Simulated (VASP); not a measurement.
Given:

```
CELL_PARAMETERS angstrom
      0.00000     3.72973     3.72973
      3.72973     0.00000     3.72973
      3.72973     3.72973     0.00000
ATOMIC_POSITIONS crystal
  K  0.25000 0.25000 0.25000
  K  0.75000 0.75000 0.75000
  S  0.00000 0.00000 0.00000
```

Level of theory: PBE GGA, VASP's PBE PAW potentials (set 64) (plane waves; VASP 6.6.1). Numerical set-up: 480 eV cut-off, 6×6×6 Γ-centred mesh, Gaussian smearing of 0.050 eV, potentials K_sv S.

Each row applies one change to this cell, which was relaxed at other settings and keeps the small stress of the first row; at a fixed cut-off the stress holds a Pulay part, so it need not integrate to ΔE exactly. Stress is in GPa, positive when the cell is compressed; gaps are those on the k-mesh, and 0.00 means metallic.

| change | ΔE (meV/atom) | σxx | σyy | σzz | largest shear component, with its sign (GPa) | gap (eV) |
|---|---|---|---|---|---|---|
| none | 0.0 | 0.05 | 0.05 | 0.05 | 0.00 | 2.32 |
| shear strain γ_xy = +2.0 % | 0.5 | 0.06 | 0.06 | 0.06 | -0.21 | 2.31 |
| isotropic strain of +4.0 % | 23.1 | -1.64 | -1.64 | -1.64 | 0.00 | 2.04 |
| isotropic strain of +1.5 % | 3.0 | -0.70 | -0.70 | -0.70 | 0.00 | 2.21 |
| uniaxial strain of -0.5 % along x | 0.2 | 0.23 | 0.11 | 0.11 | 0.00 | 2.33 |
| isotropic strain of +2.0 % | 5.7 | -0.92 | -0.92 | -0.92 | 0.00 | 2.18 |
| biaxial strain of -1.5 % in the xz plane | 2.8 | 0.77 | 0.41 | 0.77 | 0.00 | 2.39 |
| uniaxial strain of +0.5 % along z | 0.0 | 0.00 | 0.00 | -0.12 | 0.00 | 2.31 |

Failed runs are left out, and for metals the shear rows, which the mesh's noise covers.

The compound is K2S in the antifluorite structure.
